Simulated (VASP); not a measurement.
All values below come from PBE GGA, VASP's PBE PAW potentials (set 64) (plane waves; VASP 6.6.1).

VASP input:

### POSCAR
```
HgTe
1.0
  0.0000000000   2.9574831413   2.9574831413
  2.9574831413   0.0000000000   2.9574831413
  2.9574831413   2.9574831413   0.0000000000
Hg Te
1 1
Cartesian
  0.0000000000   0.0000000000   0.0000000000
  1.4787415707   1.4787415707   1.4787415707
```

**INCAR**
```
# general
SYSTEM =HgTe
PREC   =Accurate
ENCUT  =500   # plane-wave cut-off (eV)
LREAL  =F   # projection in real space or not
LASPH  =T   # aspherical one-centre terms

# electronic loop
EDIFF  =1E-6   # SCF stop (eV)
NELM   =100   # most electronic steps
ALGO   =Normal   # blocked Davidson
LMAXMIX=6   # l cut-off of mixed one-centre charges

# smearing
ISMEAR =1   # Methfessel-Paxton
SIGMA  =0.1   # width (eV)

# functional
GGA    =PE   # PBE

# ions
IBRION =2   # conjugate gradients
NSW    =40
ISIF   =3   # ions, shape and volume
EDIFFG =-0.02   # ionic stop
PSTRESS=450

# output
LWAVE  =F
LCHARG =F
```

**KPOINTS**
```
Automatic mesh
0
Gamma
11 11 11
0 0 0
```

POTCAR, in this order: Hg Te (PBE.64 set). Program: vasp_std.

Output of the run:

OSZICAR:
```
       N       E                     dE             d eps       ncg     rms          rms(c)
DAV:   1     0.114558381563E+03    0.11456E+03   -0.84382E+03  1464   0.120E+03
DAV:   2     0.148931643848E+01   -0.11307E+03   -0.10831E+03  1596   0.282E+02
DAV:   3    -0.246146610891E+01   -0.39508E+01   -0.39352E+01  1771   0.547E+01
DAV:   4    -0.249669317733E+01   -0.35227E-01   -0.35222E-01  1923   0.490E+00
DAV:   5    -0.249701021424E+01   -0.31704E-03   -0.31704E-03  1781   0.365E-01    0.144E+01
DAV:   6    -0.223305491359E+01    0.26396E+00   -0.59068E-01  1701   0.127E+01    0.103E+01
DAV:   7    -0.221273111193E+01    0.20324E-01   -0.19495E-01  1681   0.397E+00    0.247E+00
DAV:   8    -0.220964618962E+01    0.30849E-02   -0.26627E-02  1536   0.241E+00    0.973E-01
DAV:   9    -0.220958933902E+01    0.56851E-04   -0.16769E-03  1611   0.414E-01    0.282E-01
DAV:  10    -0.220961153149E+01   -0.22192E-04   -0.13641E-04  1706   0.112E-01    0.604E-02
DAV:  11    -0.220962199259E+01   -0.10461E-04   -0.29089E-05  1599   0.577E-02    0.267E-02
DAV:  12    -0.220962123305E+01    0.75954E-06   -0.41764E-06  1696   0.257E-02
   1 F= 0.12321488E+02 E0= 0.12321495E+02  d E =0.123215E+02
       N       E                     dE             d eps       ncg     rms          rms(c)
DAV:   1    -0.187669291991E+02   -0.16557E+02   -0.38316E+02  1676   0.261E+02    0.637E+01
DAV:   2     0.380667304614E+01    0.22574E+02   -0.76914E+01  1586   0.123E+02    0.173E+01
DAV:   3     0.496498367634E+01    0.11583E+01   -0.35647E+00  1536   0.194E+01    0.583E+00
DAV:   4     0.541310570432E+01    0.44812E+00   -0.60861E-01  1556   0.524E+00    0.405E+00
DAV:   5     0.543850318507E+01    0.25397E-01   -0.70885E-02  1776   0.217E+00    0.176E+00
DAV:   6     0.543656435219E+01   -0.19388E-02   -0.10623E-02  1746   0.893E-01    0.220E-01
DAV:   7     0.543642945130E+01   -0.13490E-03   -0.55127E-04  1601   0.183E-01    0.116E-01
DAV:   8     0.543640820376E+01   -0.21248E-04   -0.22878E-05  1796   0.417E-02    0.564E-02
DAV:   9     0.543640157281E+01   -0.66310E-05   -0.98826E-06  1636   0.315E-02    0.835E-03
DAV:  10     0.543640089028E+01   -0.68253E-06   -0.11067E-06   998   0.119E-02
   2 F= 0.15466181E+02 E0= 0.15466164E+02  d E =0.314469E+01
       N       E                     dE             d eps       ncg     rms          rms(c)
DAV:   1    -0.132612101230E+02   -0.18698E+02   -0.25665E+02  1546   0.228E+02    0.576E+01
DAV:   2    -0.337040416660E+01    0.98908E+01   -0.26725E+01  1521   0.838E+01    0.276E+01
DAV:   3    -0.211061452859E+01    0.12598E+01   -0.17749E+00  1621   0.170E+01    0.243E+01
DAV:   4    -0.145398099684E+01    0.65663E+00   -0.73558E-01  1496   0.882E+00    0.744E+00
DAV:   5    -0.142661338033E+01    0.27368E-01   -0.67056E-02  1656   0.238E+00    0.150E+00
DAV:   6    -0.142656426631E+01    0.49114E-04   -0.50576E-03  1594   0.846E-01    0.379E-01
DAV:   7    -0.142686541133E+01   -0.30115E-03   -0.12108E-03  1761   0.425E-01    0.140E-01
DAV:   8    -0.142688935674E+01   -0.23945E-04   -0.49443E-05  1661   0.809E-02    0.748E-02
DAV:   9    -0.142692551883E+01   -0.36162E-04   -0.41643E-05  1551   0.595E-02    0.164E-02
DAV:  10    -0.142692597079E+01   -0.45195E-06   -0.25416E-06  1703   0.180E-02
   3 F= 0.12129626E+02 E0= 0.12129619E+02  d E =-.191862E+00
       N       E                     dE             d eps       ncg     rms          rms(c)
DAV:   1    -0.134451870381E+01    0.82407E-01   -0.13997E-01  1661   0.522E+00    0.610E-01
DAV:   2    -0.133792745071E+01    0.65913E-02   -0.15845E-02  1656   0.226E+00    0.277E-01
DAV:   3    -0.133728572638E+01    0.64172E-03   -0.16979E-03  1541   0.488E-01    0.245E-01
DAV:   4    -0.133718125012E+01    0.10448E-03   -0.30393E-04  1621   0.190E-01    0.252E-02
DAV:   5    -0.133717243211E+01    0.88180E-05   -0.47391E-05  1631   0.112E-01    0.216E-02
DAV:   6    -0.133717343400E+01   -0.10019E-05   -0.71270E-06  1551   0.278E-02    0.665E-03
DAV:   7    -0.133717326231E+01    0.17169E-06   -0.64698E-07   748   0.132E-02
   4 F= 0.12126892E+02 E0= 0.12126884E+02  d E =-.194596E+00
       N       E                     dE             d eps       ncg     rms          rms(c)
DAV:   1    -0.130184479942E+01    0.35329E-01   -0.22233E-02  1651   0.208E+00    0.245E-01
DAV:   2    -0.130079877969E+01    0.10460E-02   -0.25006E-03  1656   0.897E-01    0.111E-01
DAV:   3    -0.130069754438E+01    0.10124E-03   -0.26857E-04  1541   0.195E-01    0.986E-02
DAV:   4    -0.130068339586E+01    0.14149E-04   -0.48491E-05  1631   0.752E-02    0.101E-02
DAV:   5    -0.130068246257E+01    0.93330E-06   -0.75522E-06  1546   0.446E-02
   5 F= 0.12126651E+02 E0= 0.12126642E+02  d E =-.194837E+00
```

### OUTCAR
```
------------------------ aborting loop because EDIFF is reached ----------------------------------------
  FORCE on cell =-STRESS in cart. coord.  units (eV):
  Direction    XX          YY          ZZ          XY          YZ          ZX
  --------------------------------------------------------------------------------------
  Total       13.4301452     13.4301452     13.4301452      0.0000000     -0.0000000     -0.0000000
  in kB      450.0942353    450.0942353    450.0942353      0.0000000     -0.0000000     -0.0000000
  external PRESSURE =       0.0942353 kB  Pullay stress =     450.0000000 kB
  volume of cell :       47.81
      direct lattice vectors                 reciprocal lattice vectors
    -0.000000000  2.880619844  2.880619844    -0.173573754  0.173573754  0.173573754
     2.880619844  0.000000000  2.880619844     0.173573754 -0.173573754  0.173573754
     2.880619844  2.880619844 -0.000000000     0.173573754  0.173573754 -0.173573754
 POSITION                                       TOTAL-FORCE (eV/Angst)
 -----------------------------------------------------------------------------------
      0.00000      0.00000     -0.00000         0.000000     -0.000000     -0.000000
      1.44031      1.44031      1.44031        -0.000000      0.000000      0.000000
 -----------------------------------------------------------------------------------
    total drift:                               -0.000000     -0.000000     -0.000000
  FREE ENERGIE OF THE ION-ELECTRON SYSTEM (eV)
  ---------------------------------------------------
  free  energy   TOTEN  =        -1.3006824626 eV

  energy  without entropy=       -1.3007092289  energy(sigma->0) =       -1.30069138
  enthalpy is  TOTEN    =        12.1266509084 eV   P V=       13.4273333710

 reached required accuracy - stopping structural energy minimisation
```
(Selected blocks of OUTCAR.)

**CONTCAR**
```
HgTe
   1.00000000000000
    -0.0000000000000000    2.8806198444251470    2.8806198444251470
     2.8806198444251470    0.0000000000000000    2.8806198444251470
     2.8806198444251470    2.8806198444251470   -0.0000000000000000
  Hg              Te
     1     1
Direct
     0.0000000000000000    0.0000000000000000    0.0000000000000000
     0.2500000000000000    0.2500000000000000    0.2500000000000000
```

Energy and stress use the plane-wave basis of the starting cell.

The compound is HgTe in the zinc blende structure. This run relaxes it under an external pressure of 45 GPa. Real HgTe turns into other phases at far lower pressures, so the squeezed zinc blende cell is hypothetical. Symmetry was kept, so distortions that lower it aren't found.
